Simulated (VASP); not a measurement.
# CsTlCl3 (P1) in VASP: notebook, part 2 of 2

VASP 6.6.1. The steps go on from the part before.

## 4. Single point, PBEsol

The input, INCAR:

```
SYSTEM = CsTlCl3
  PREC = Accurate
  ENCUT = 520
  EDIFF = 1E-6
  ISMEAR = 0
  SIGMA = 0.1
  LREAL = .False.
  LASPH = .True.
  NELM = 100
  ALGO = Normal
  ISIF = 2
  LWAVE = .False.
  LCHARG = .False.
  GGA = PS
  NBANDS = 54
```

The input, KPOINTS:

```
Automatic mesh
0
Gamma
  2 2 2
  0 0 0
```

The input, POSCAR:

```
CsTlCl3
1.0
    7.6808890000      0.1445270000     -0.0942560000
   -3.7152810000      6.6050680000      0.0231520000
   -0.0806470000     -0.0236880000      6.7689170000
Cs Cl Tl
2 6 2
Direct
    0.6490257160      0.2861329506      0.2377294651
    0.3098745640      0.6555651660      0.7588543178
    0.1710150321      0.8230393678      0.2671513309
    0.3178337858      0.1832750569      0.7333154709
    0.1252175017      0.3346163024      0.2766270386
    0.8408076254      0.1592985463      0.7506811036
    0.6697151003      0.8337779863      0.2237508657
    0.8381654255      0.6459199177      0.7537366439
    0.0126298653      1.0027262830     -0.0008594696
    1.0022008677     -0.0006490117      0.4786524153
```

Launch:

```
cat potpaw_PBE.64/Cs_sv/POTCAR potpaw_PBE.64/Cl/POTCAR potpaw_PBE.64/Tl_d/POTCAR > POTCAR
mpirun -np 1 vasp_std > vasp.out
```

Wall time 2.1 min (1 thread of AMD EPYC 9R45 (Zen 5), shared host); peak memory 0.42 GiB.

The run converged. Its results:

| Property | Result |
| --- | --- |
| Free energy | -30.8780 eV |
| Pressure | 0.0 GPa |
| Largest force | 0.943 eV/Å |
| Band gap on the k mesh | zero (bands 43 and 44 overlap by 0.32 eV) |

Forces on the atoms (eV/Å):
```
Cs  -0.039  0.145  0.020
Cs   0.025 -0.020 -0.044
Cl   0.335 -0.132  0.123
Cl   0.558  0.188 -0.111
Cl   0.093  0.316 -0.136
Cl  -0.456  0.150 -0.326
Cl  -0.187 -0.143  0.279
Cl   0.027  0.305 -0.202
Tl  -0.046 -0.329 -0.353
Tl  -0.310 -0.479  0.750
```

Stress tensor (GPa, compression positive):
```
 0.30 -0.14  0.03
-0.14 -0.70 -0.37
 0.03 -0.37  0.54
```

Levels at points of the mesh, in eV from the Fermi level:
```csv
k point,band 39,band 40,band 41,band 42,band 43,band 44,band 45,band 46,band 47,band 48
"(0.00, 0.00, 0.00)",-2.06,-1.94,-1.91,-1.73,-0.48,-0.24,3.30,4.07,4.25,4.36
"(0.50, 0.00, 0.00)",-2.20,-2.14,-2.04,-1.74,-0.23,0.11,3.57,4.12,4.86,5.30
"(0.00, 0.50, 0.00)",-2.19,-2.11,-2.05,-1.91,-0.17,0.25,3.81,4.15,4.55,5.36
"(0.50, 0.50, 0.00)",-2.21,-2.17,-2.04,-1.89,-0.18,0.29,3.69,4.23,4.71,5.23
"(0.00, 0.00, 0.50)",-2.11,-2.06,-1.97,-1.80,-0.27,-0.17,4.03,4.09,4.16,4.21
"(0.50, 0.00, 0.50)",-2.28,-2.15,-2.04,-1.83,-0.01,0.11,4.36,4.48,4.64,4.86
"(0.00, 0.50, 0.50)",-2.21,-2.16,-2.09,-1.95,0.06,0.21,4.45,4.58,4.69,4.75
"(0.50, 0.50, 0.50)",-2.25,-2.10,-2.04,-2.01,0.08,0.24,4.54,4.63,4.66,4.87
```

Caveat: the k points lie up to 0.47 Å⁻¹ apart; the PAW data sets were made with another functional, which shifts forces and pressure a little; spin-orbit coupling is left out, which moves the levels of the heavy elements.

## 5. Molecular dynamics, PBEsol

The input, INCAR:

```
SYSTEM = CsTlCl3
  PREC = Accurate
  ENCUT = 520
  EDIFF = 1E-5
  ISMEAR = 0
  SIGMA = 0.1
  LREAL = .FALSE.
  LASPH = .TRUE.
  NELM = 100
  ALGO = Normal
  ISIF = 2
  LWAVE = .FALSE.
  LCHARG = .FALSE.
  GGA = PS
  IBRION = 0
  NSW = 30
  POTIM = 1.0
  TEBEG = 300.0
  TEEND = 300.0
  ISYM = 0
  NELMIN = 4
  RANDOM_SEED = 570114 0 0
  MDALGO = 1
  ANDERSEN_PROB = 0.0
```

The input, KPOINTS:

```
Automatic mesh
0
G
  2 2 2
  0 0 0
```

The input, POSCAR:

```
CsTlCl3
1.0
    7.6808890000      0.1445270000     -0.0942560000
   -3.7152810000      6.6050680000      0.0231520000
   -0.0806470000     -0.0236880000      6.7689170000
Cs Cl Tl
2 6 2
Direct
    0.6498180000      0.2907570000      0.2430960000
    0.3093700000      0.6574780000      0.7542740000
    0.1630620000      0.8311220000      0.2622690000
    0.3217840000      0.1712740000      0.7441360000
    0.1483320000      0.3315490000      0.2528900000
    0.8417960000      0.1555840000      0.7453510000
    0.6733850000      0.8334360000      0.2282170000
    0.8553330000      0.6535170000      0.7593850000
    0.0102940000      0.9963780000      0.0005850000
    0.9972490000      0.0020460000      0.4789540000
```

Launch:

```
cat potpaw_PBE.64/Cs_sv/POTCAR potpaw_PBE.64/Cl/POTCAR potpaw_PBE.64/Tl_d/POTCAR > POTCAR
mpirun -np 1 vasp_std > vasp.out
```

Run time: 16 min. Hardware: 1 thread of AMD EPYC 9R45 (Zen 5), shared host; peak memory 0.62 GiB.

Step by step:
| step | potential energy change (eV) | largest force (eV/Å) | pressure (GPa) | volume (Å³) | temperature (K) |
| --- | --- | --- | --- | --- | --- |
| 1 | 0.0000 | 0.9722 | 0.52 | 346.99 | 300 |
| 2 | -0.0007 | 0.9477 | 0.53 | 346.99 | 301 |
| 3 | -0.0016 | 0.9236 | 0.54 | 346.99 | 302 |
| 4 | -0.0027 | 0.8987 | 0.55 | 346.99 | 302 |
| 5 | -0.0041 | 0.8728 | 0.56 | 346.99 | 304 |
| 6 | -0.0056 | 0.8460 | 0.57 | 346.99 | 305 |
| 7 | -0.0074 | 0.8238 | 0.57 | 346.99 | 307 |
| 8 | -0.0094 | 0.8124 | 0.57 | 346.99 | 308 |
| 9 | -0.0116 | 0.7988 | 0.58 | 346.99 | 310 |
| 10 | -0.0139 | 0.7850 | 0.57 | 346.99 | 312 |
| 11 | -0.0165 | 0.7698 | 0.57 | 346.99 | 314 |
| 12 | -0.0192 | 0.7546 | 0.57 | 346.99 | 317 |
| 13 | -0.0222 | 0.7378 | 0.56 | 346.99 | 319 |
| 14 | -0.0252 | 0.7211 | 0.55 | 346.99 | 322 |
| 15 | -0.0285 | 0.7197 | 0.55 | 346.99 | 325 |
| 16 | -0.0318 | 0.7332 | 0.54 | 346.99 | 328 |
| 17 | -0.0353 | 0.7458 | 0.52 | 346.99 | 331 |
| 18 | -0.0390 | 0.7575 | 0.51 | 346.99 | 334 |
| 19 | -0.0427 | 0.7680 | 0.49 | 346.99 | 337 |
| 20 | -0.0466 | 0.7773 | 0.48 | 346.99 | 340 |
| 21 | -0.0505 | 0.7856 | 0.46 | 346.99 | 344 |
| 22 | -0.0546 | 0.7928 | 0.44 | 346.99 | 347 |
| 23 | -0.0587 | 0.7987 | 0.42 | 346.99 | 351 |
| 24 | -0.0629 | 0.8035 | 0.40 | 346.99 | 354 |
| 25 | -0.0672 | 0.8070 | 0.38 | 346.99 | 358 |
| 26 | -0.0715 | 0.8092 | 0.35 | 346.99 | 362 |
| 27 | -0.0758 | 0.8102 | 0.33 | 346.99 | 365 |
| 28 | -0.0802 | 0.8099 | 0.30 | 346.99 | 369 |
| 29 | -0.0845 | 0.8083 | 0.28 | 346.99 | 373 |
| 30 | -0.0889 | 0.8053 | 0.25 | 346.99 | 377 |

Caveat: the k points lie up to 0.47 Å⁻¹ apart; the PAW data sets were made with another functional, which shifts forces and pressure a little; spin-orbit coupling is left out, which moves the levels of the heavy elements.

## 6. Overview

```tsv
task	cell	gap on the mesh (eV)	pressure (GPa)	largest force (eV/Å)
single point	as given, atomic positions A	none	0.6	1.07
single point	as given, atomic positions B	none	0.4	1.05
single point	as given, atomic positions C	none	0.0	0.94
molecular dynamics	as given, atomic positions D	-	-	-
```

Alike in all rows: level PBEsol; potentials or basis VASP PAW PBE potentials, release 64 (Cs_sv, Cl, Tl_d); no spin polarisation; k mesh 2 × 2 × 2; cutoff (eV) 520; smearing gaussian 0.1 eV.

Caveats: all runs use coarse meshes; the PAW data sets were made with another functional, which shifts forces and pressure a little; spin-orbit coupling is left out, which moves the levels of the heavy elements.

Total energies depend on the potentials used, so only differences within one code and one set of settings carry meaning.
